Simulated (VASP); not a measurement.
# SbPb2 (I4/mmm) in VASP: single point with PBEsol

Aim: the single point of SbPb2 with PBEsol.

All numbers are computed with VASP 6.6.1; they aren't measurements. Logs are shortened: lines on timing, memory, paths and dates and some standing lists are left out, and cuts for length are marked.

### 1 The cell of the first run

It takes space group I4/mmm (No. 139, tetragonal). The conventional cell has a = 4.694 Å, b = 4.694 Å, c = 16.698 Å, α = 90.00°, β = 90.00°, γ = 90.00°. Within 4.4 Å of Pb (site symmetry mmm) lie 8 Pb at 3.32 to 3.69 Å and 4 Sb at 3.35 Å. Pb (site symmetry 4mm) has 5 Sb at 3.12 to 3.35 Å and 8 Pb at 3.69 to 4.25 Å within 4.3 Å. Within 4.1 Å of Sb (site symmetry 4mm) lie 9 Pb at 3.12 to 3.35 Å.

### 2 Single point, PBEsol

The input, INCAR:

```
PREC     = Accurate       # precision mode
ENCUT    = 520            # plane-wave cutoff, eV
EDIFF    = 1E-7           # SCF threshold, eV
ISMEAR   = -1             # smearing method
SIGMA    = 0.05           # smearing width, eV
LREAL    = False          # projectors in reciprocal space
LASPH    = True           # aspherical terms in the spheres
NELM     = 60             # most SCF steps
ALGO     = Normal         # electronic algorithm
ISIF     = 2              # what is computed and relaxed
LWAVE    = False          # write WAVECAR
LCHARG   = False          # write CHGCAR
GGA      = PS             # functional
NBANDS   = 42             # bands
```

The input, KPOINTS:

```
Automatic mesh
0
Gamma
  8 8 8
```

The input, POSCAR:

```
SbPb2
1.0
   -2.3469783978      2.3469783978      8.3492195296
    2.3469783978     -2.3469783978      8.3492195296
    2.3469783978      2.3469783978     -8.3492195296
Pb Sb
4 2
Direct
    0.5000000000      0.0000000000      0.5000000000
    0.8295291443      0.8295291443      0.0000000000
    0.0000000000      0.5000000000      0.5000000000
    0.1704708557      0.1704708557      0.0000000000
    0.6427877657      0.6427877657      0.0000000000
    0.3572122343      0.3572122343      0.0000000000
```

Potentials or basis: VASP PAW PBE potentials, release 64 (Pb_d, Sb).

Run with:

```
> cat potpaw_PBE.64/Pb_d/POTCAR potpaw_PBE.64/Sb/POTCAR > POTCAR
> mpirun -np 1 vasp_std > vasp.out
```

OUTCAR:

```text
PREC = Accurate
   ENCUT = 520
   EDIFF = 1E-7
   ISMEAR = -1
   LREAL = False
   LASPH = True
   NELM = 60
   ISIF = 2
   GGA = PS

 ion  position               nearest neighbor table
   1  0.500  0.000  0.500-   3 3.32   3 3.32   3 3.32   3 3.32   5 3.35   6 3.35   5 3.35   6 3.35
                             4 3.69   2 3.69   2 3.69   4 3.69
   2  0.830  0.830  0.000-   5 3.12   6 3.35   6 3.35   6 3.35   6 3.35   3 3.69   1 3.69   3 3.69
                             1 3.69
   3  0.000  0.500  0.500-   1 3.32   1 3.32   1 3.32   1 3.32   5 3.35   6 3.35   6 3.35   5 3.35
                             2 3.69   4 3.69   2 3.69   4 3.69
   4  0.170  0.170  0.000-   6 3.12   5 3.35   5 3.35   5 3.35   5 3.35   3 3.69   1 3.69   1 3.69
                             3 3.69
   5  0.643  0.643  0.000-   2 3.12   1 3.35   3 3.35   1 3.35   3 3.35   4 3.35   4 3.35   4 3.35
                             4 3.35
   6  0.357  0.357  0.000-   4 3.12   1 3.35   3 3.35   1 3.35   3 3.35   2 3.35   2 3.35   2 3.35
                             2 3.35

  LATTYP: Found a body centered tetragonal cell.
 ALAT       =     4.6939567956
 C/A-ratio  =     3.5574334802

  Lattice vectors:

 A1 = (  -2.3469783978,   2.3469783978,   8.3492195296)
 A2 = (   2.3469783978,  -2.3469783978,   8.3492195296)
 A3 = (   2.3469783978,   2.3469783978,  -8.3492195296)

Analysis of symmetry for initial positions (statically):
=====================================================================
 Subroutine PRICEL returns:
 Original cell was already a primitive cell.

 Routine SETGRP: Setting up the symmetry group for a
 body centered tetragonal supercell.

 Subroutine GETGRP returns: Found 16 space group operations
 (whereof 16 operations were pure point group operations)
 out of a pool of 16 trial point group operations.

The static configuration has the point symmetry D_4h.

Analysis of symmetry for dynamics (positions and initial velocities):
=====================================================================
 Subroutine PRICEL returns:
 Original cell was already a primitive cell.

 Routine SETGRP: Setting up the symmetry group for a
 body centered tetragonal supercell.

 Subroutine GETGRP returns: Found 16 space group operations
 (whereof 16 operations were pure point group operations)
 out of a pool of 16 trial point group operations.

The dynamic configuration has the point symmetry D_4h.

 Subroutine INISYM returns: Found 16 space group operations
 (whereof 16 operations are pure point group operations),
 and found     1 'primitive' translations

----------------------------------------------------------------------------------------

                                     Primitive cell

  volume of cell :     183.9603

  direct lattice vectors                    reciprocal lattice vectors
    -2.346978398  2.346978398  8.349219530     0.000000000  0.213039882  0.059885837
     2.346978398 -2.346978398  8.349219530     0.213039882  0.000000000  0.059885837
     2.346978398  2.346978398 -8.349219530     0.213039882  0.213039882  0.000000000

  length of vectors
     8.984769444  8.984769444  8.984769444     0.221296870  0.221296870  0.301283890

  position of ions in fractional coordinates (direct lattice)
     0.500000000  0.000000000  0.500000000
     0.829529144  0.829529144  0.000000000
     0.000000000  0.500000000  0.500000000
     0.170470856  0.170470856  0.000000000
     0.642787766  0.642787766  0.000000000
     0.357212234  0.357212234  0.000000000

  ion indices of the primitive-cell ions
   primitive index   ion index
                 1           1
                 2           2
                 3           3
                 4           4
                 5           5
                 6           6

----------------------------------------------------------------------------------------

 KPOINTS: Automatic mesh

Automatic generation of k-mesh.
 Grid dimensions read from file:
 generate k-points for:    8    8    8

 Generating k-lattice:

  Cartesian coordinates                     Fractional coordinates (reciprocal lattice)
     0.000000000  0.026629985  0.007485730     0.125000000  0.000000000  0.000000000
     0.026629985  0.000000000  0.007485730     0.000000000  0.125000000  0.000000000
     0.026629985  0.026629985  0.000000000     0.000000000  0.000000000  0.125000000

  Length of vectors
     0.027662109  0.027662109  0.037660486

  Shift w.r.t. Gamma in fractional coordinates (k-lattice)
     0.000000000  0.000000000  0.000000000

 Subroutine IBZKPT returns following result:
 ===========================================

 Found     59 irreducible k-points:

 Following reciprocal coordinates:
            Coordinates               Weight
  0.000000  0.000000  0.000000      1.000000
  0.125000  0.000000  0.000000      8.000000
  0.250000  0.000000  0.000000      8.000000
  0.375000 -0.000000  0.000000      8.000000
  0.500000  0.000000  0.000000      4.000000
  0.125000  0.125000  0.000000      8.000000
[... 16 lines left out ...]
  0.250000  0.125000  0.125000     16.000000
  0.375000  0.125000  0.125000      8.000000
 [... further k-points ...]
   k-points           NKPTS =     59   k-points in BZ     NKDIM =     59   number of bands    NBANDS=     42
   number of dos      NEDOS =    301   number of ions     NIONS =      6
   total plane-waves  NPLWV = 343000
   dimension x,y,z NGX =    70 NGY =   70 NGZ =   70
   dimension x,y,z NGXF=   140 NGYF=  140 NGZF=  140
   ions per type =               4   2
   NGX,Y,Z   is equivalent  to a cutoff of  12.95, 12.95, 12.95 a.u.
   NGXF,Y,Z  is equivalent  to a cutoff of  25.90, 25.90, 25.90 a.u.
 SYSTEM =  unknown system
   PREC   = accura    normal or accurate (medium, high low for compatibility)
   ISTART =      0    job   : 0-new  1-cont  2-samecut
   ICHARG =      2    charge: 1-file 2-atom 10-const
   ISPIN  =      1    spin polarized calculation?
   LNONCOLLINEAR =      F non collinear calculations
   LSORBIT =      F    spin-orbit coupling
   LASPH  =      T    aspherical Exc in radial PAW
   ENCUT  =  520.0 eV  38.22 Ry    6.18 a.u.  16.71 16.71 16.71*2*pi/ulx,y,z
   NELM   =     60;   NELMIN=  2; NELMDL= -5     # of ELM steps
   EDIFF  = 0.1E-06   stopping-criterion for ELM
   LREAL  =      F    real-space projection
   EDIFFG = 0.1E-05   stopping-criterion for IOM
   NSW    =      0    number of steps for IOM
   IBRION =     -1    ionic relax: 0-MD 1-quasi-New 2-CG
   NFREE  =      0    steps in history (QN), initial steepest desc. (CG)
   ISIF   =      2    stress and relaxation
   ISYM   =      2    0-nonsym 1-usesym 2-fastsym
   POTIM  = 0.5000    time-step for ionic-motion
   TEBEG  =    0.0;   TEEND  =   0.0 temperature during run
   PSTRESS=    0.0 pullay stress
   NELECT =      66.0000    total number of electrons
   NUPDOWN=      -1.0000    fix difference up-down
   EMIN   =  10.00;   EMAX   =-10.00  energy-range for DOS
   EFERMI =   0.00;   METHOD = LEGACY
   ISMEAR =    -1;   SIGMA  =   0.05  broadening in eV -4-tet -1-fermi 0-gaus
   EFERMI_NEDOS =   21; number of points for ismear=-14 and -15
   IALGO  =     38    algorithm
   IMIX   =      4    mixing-type and parameters
     AMIX     =   0.40;   BMIX     =  1.00
     AMIX_MAG =   1.60;   BMIX_MAG =  1.00
  volume/ion in A,a.u.               =      30.66       206.90
  Fermi-wavevector in a.u.,A,eV,Ry     =   1.163272  2.198266 18.411443  1.353203
  Thomas-Fermi vector in A             =   2.299824
   LORBIT       =      0    0 simple, 1 ext, 2 COOP (PROOUT), +10 PAW based schemes
   GGA     = PS    functional components
   LHFCALC =     F    Hartree Fock is set to
   AEXX    =    0.0000 exact exchange contribution
   IVDW    =     0    specifies the selected vdW correction
   LEPSILON=     F    determine dielectric tensor
   LRPA    =     F    only Hartree local field effects (RPA)
 non-spin polarized calculation
  energy-cutoff  :      520.00
  volume of cell :      183.96
 maximum number of plane-waves:      4999
 NGX is ok and might be reduce to    70
   NGX = 33   NGY = 33   NGZ = 33

 number of electron      66.0000003 magnetization

 Free energy of the ion-electron system (eV)
  ---------------------------------------------------
  ext. energy  EPLUGINS =         0.00000000
  ---------------------------------------------------
  free energy    TOTEN  =       -24.84934695 eV

  energy without entropy =      -24.81850010  energy(sigma->0) =      -24.83392352

 E-fermi :   6.9697     XC(G=0): -10.0467

 val. band max:        6.9635806034   @ k =   0.3750   0.2500   0.1250
 cond. band min:       6.9723031477   @ k =  -0.2500   0.2500   0.2500
 fundamental gap:      0.0087225443
 Fermi energy:         6.9697497002

 k-point     1 :       0.0000    0.0000    0.0000
  band No.  band energies     occupation
      1     -10.4259      2.00000
      2     -10.2837      2.00000
      3     -10.2443      2.00000
      4     -10.2184      2.00000
      5     -10.2184      2.00000
      6     -10.1124      2.00000
[... 34 lines left out ...]
     41      10.7693      0.00000
     42      11.5833      0.00000

 k-point     2 :       0.1250    0.0000    0.0000
  band No.  band energies     occupation
      1     -10.4049      2.00000
      2     -10.2705      2.00000
      3     -10.2345      2.00000
      4     -10.2139      2.00000
      5     -10.2131      2.00000
      6     -10.1090      2.00000
[... 34 lines left out ...]
     41      10.4039      0.00000
     42      11.4743      0.00000

 k-point     3 :       0.2500    0.0000    0.0000
  band No.  band energies     occupation
      1     -10.3443      2.00000
      2     -10.2344      2.00000
      3     -10.2078      2.00000
      4     -10.1999      2.00000
      5     -10.1983      2.00000
      6     -10.1064      2.00000
[... 34 lines left out ...]
     41      10.2538      0.00000
     42      11.0674      0.00000

 k-point     4 :       0.3750   -0.0000    0.0000
  band No.  band energies     occupation
      1     -10.2513      2.00000
      2     -10.1872      2.00000
      3     -10.1782      2.00000
      4     -10.1781      2.00000
      5     -10.1681      2.00000
      6     -10.1235      2.00000
[... 844 lines left out ...]
     41      11.0595      0.00000
     42      11.1561      0.00000

 k-point    23 :       0.2500    0.1250    0.1250
  band No.  band energies     occupation
      1     -10.3012      2.00000
      2     -10.2269      2.00000
      3     -10.1854      2.00000
      4     -10.1837      2.00000
      5     -10.1557      2.00000
      6     -10.1231      2.00000
[... 34 lines left out ...]
     41      10.9697      0.00000
     42      11.1781      0.00000

 k-point    24 :       0.3750    0.1250    0.1250
  band No.  band energies     occupation
      1     -10.2493      2.00000
      2     -10.2479      2.00000
      3     -10.2200      2.00000
      4     -10.2012      2.00000
      5     -10.1208      2.00000
      6     -10.1205      2.00000
[... 34 lines left out ...]
     41      10.5716      0.00000
     42      11.4931      0.00000

 [... further k-points ...]
[... 5 lines left out ...]
  --------------------------------------------------------------------------------------
  -------------------------------------------------------------------------------------
  Total       -0.0257405     -0.0257405     -0.0712147      0.0000000      0.0000000      0.0000000
  in kB       -0.2241830     -0.2241830     -0.6202349      0.0000000      0.0000000      0.0000000
  external PRESSURE =      -0.3562003 kB  Pullay stress =       0.0000000 kB

 VOLUME and BASIS-vectors are now :
 -----------------------------------------------------------------------------
  energy-cutoff  :      520.00
  volume of cell :      183.96
      direct lattice vectors                 reciprocal lattice vectors
    -2.346978398  2.346978398  8.349219530     0.000000000  0.213039882  0.059885837
     2.346978398 -2.346978398  8.349219530     0.213039882  0.000000000  0.059885837
     2.346978398  2.346978398 -8.349219530     0.213039882  0.213039882  0.000000000

 POSITION                                       TOTAL-FORCE (eV/Angst)
 -----------------------------------------------------------------------------------
      0.00000      2.34698      0.00000        -0.000000     -0.000000     -0.000000
      0.00000      0.00000     13.85184         0.000000      0.000000      0.016511
      2.34698      0.00000      0.00000        -0.000000     -0.000000     -0.000000
      0.00000      0.00000      2.84660         0.000000      0.000000     -0.016511
      0.00000      0.00000     10.73355         0.000000      0.000000      0.009832
      0.00000      0.00000      5.96489        -0.000000     -0.000000     -0.009832
 -----------------------------------------------------------------------------------
    total drift:                               -0.000000     -0.000000      0.000000

  FREE ENERGIE OF THE ION-ELECTRON SYSTEM (eV)
  ---------------------------------------------------
  free  energy   TOTEN  =       -24.8493469488 eV

  energy  without entropy=      -24.8185000985  energy(sigma->0) =      -24.83392352
```

Wall time 29 min (1 thread of Intel Xeon Platinum 8175M at 2.50GHz (Skylake/Cascade Lake), shared host); peak memory 0.87 GiB.

What came out:

- Free energy: -24.8493 eV
- Pressure: 0.0 GPa
- Largest force: 0.017 eV/Å
- Band gap on the k mesh: zero (bands 33 and 34 overlap by 0.82 eV)

Forces on the atoms (eV/Å):
```
Pb   0.000  0.000  0.000
Pb   0.000  0.000  0.017
Pb   0.000  0.000  0.000
Pb   0.000  0.000 -0.017
Sb   0.000  0.000  0.010
Sb   0.000  0.000 -0.010
```

Caveat: the PAW data sets were made with another functional, which shifts forces and pressure a little; spin-orbit coupling is left out, which moves the levels of the heavy elements.
